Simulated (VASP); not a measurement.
```yaml
crystal:
  lattice:
    - [0.00000, 2.15654, 2.15654]
    - [2.20055, -0.04401, 2.20055]
    - [2.20055, 2.20055, -0.04401]
  atoms:
    - { symbol: Al, position: [0.00000, 0.00000, 0.00000] }
    - { symbol: N, position: [0.25000, 0.25000, 0.25000] }
```

Level of theory: PBE GGA, VASP's PBE PAW potentials (set 64) (plane waves; VASP). Numerical set-up: 600 eV cut-off, 10×10×10 Γ-centred mesh, Gaussian smearing of 0.050 eV, potentials Al N.

Task: What does the run give for the energy per atom (σ→0)?

Result: 
The energy per atom (σ→0) is -715.2 kJ/mol-atom.

The compound is AlN in the zinc blende structure, a metastable form; wurtzite is the usual one. This cell was strained or had an atom moved on purpose.
